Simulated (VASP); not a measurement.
Here is the system:

```
CELL_PARAMETERS angstrom
      0.00000     3.12000     3.12000
      3.12000     0.00000     3.12000
      3.12000     3.12000     0.00000
ATOMIC_POSITIONS crystal
  Sr 0.00000 0.00000 0.00000
  Se 0.50000 0.50000 0.50000
```

All values below come from G0W0 on PBE orbitals, VASP's PBE PAW potentials (set 64) (plane waves; VASP 6.6.1). Settings: PREC = Normal, 500 eV cut-off, 4×4×4 Γ-centred mesh, Gaussian smearing of 0.010 eV, potentials Sr_sv_GW Se_GW.

The mesh is coarse and the basis finite, so the quasiparticle values are not converged.

NBANDS = 160, ENCUTGW = 200 eV, NOMEGA = 64. The PBE levels (eV) that the step starts from are:

```json
[
 {"state": "k1 (0.00, 0.00, 0.00), band 5", "KS energy": "-8.77", "filling": "2"},
 {"state": "k1 (0.00, 0.00, 0.00), band 6", "KS energy": "2.51", "filling": "2"},
 {"state": "k1 (0.00, 0.00, 0.00), band 7", "KS energy": "2.51", "filling": "2"},
 {"state": "k1 (0.00, 0.00, 0.00), band 8", "KS energy": "2.51", "filling": "2"},
 {"state": "k1 (0.00, 0.00, 0.00), band 9", "KS energy": "5.50", "filling": "0"},
 {"state": "k1 (0.00, 0.00, 0.00), band 10", "KS energy": "6.52", "filling": "0"},
 {"state": "k1 (0.00, 0.00, 0.00), band 11", "KS energy": "6.52", "filling": "0"},
 {"state": "k1 (0.00, 0.00, 0.00), band 12", "KS energy": "6.52", "filling": "0"},
 {"state": "k3 (0.50, 0.00, 0.00), band 5", "KS energy": "-8.10", "filling": "2"},
 {"state": "k3 (0.50, 0.00, 0.00), band 6", "KS energy": "-0.17", "filling": "2"},
 {"state": "k3 (0.50, 0.00, 0.00), band 7", "KS energy": "1.41", "filling": "2"},
 {"state": "k3 (0.50, 0.00, 0.00), band 8", "KS energy": "1.41", "filling": "2"},
 {"state": "k3 (0.50, 0.00, 0.00), band 9", "KS energy": "7.21", "filling": "0"},
 {"state": "k3 (0.50, 0.00, 0.00), band 10", "KS energy": "8.54", "filling": "0"},
 {"state": "k3 (0.50, 0.00, 0.00), band 11", "KS energy": "8.92", "filling": "0"},
 {"state": "k3 (0.50, 0.00, 0.00), band 12", "KS energy": "8.92", "filling": "0"}
]
```

Question: Give the quasiparticle energies and renormalisation factors Z.

Answer: 
```tsv
state	QP energy (eV)	Z
k1 (0.00, 0.00, 0.00), band 5	-9.65	0.67
k1 (0.00, 0.00, 0.00), band 6	1.54	0.76
k1 (0.00, 0.00, 0.00), band 7	1.54	0.76
k1 (0.00, 0.00, 0.00), band 8	1.54	0.76
k1 (0.00, 0.00, 0.00), band 9	5.86	0.80
k1 (0.00, 0.00, 0.00), band 10	7.14	0.78
k1 (0.00, 0.00, 0.00), band 11	7.14	0.78
k1 (0.00, 0.00, 0.00), band 12	7.14	0.78
k3 (0.50, 0.00, 0.00), band 5	-9.00	0.71
k3 (0.50, 0.00, 0.00), band 6	-1.28	0.74
k3 (0.50, 0.00, 0.00), band 7	0.42	0.75
k3 (0.50, 0.00, 0.00), band 8	0.42	0.75
k3 (0.50, 0.00, 0.00), band 9	7.44	0.79
k3 (0.50, 0.00, 0.00), band 10	9.29	0.76
k3 (0.50, 0.00, 0.00), band 11	9.85	0.76
k3 (0.50, 0.00, 0.00), band 12	9.85	0.76
```
On the mesh the gap opens from 2.19 to 3.52 eV.

The compound is SrSe in the rock salt structure. The cell was not relaxed at this level. The k-mesh is coarse (spacing up to 0.44 per Å, 2π included), so the numbers may not be converged in it.
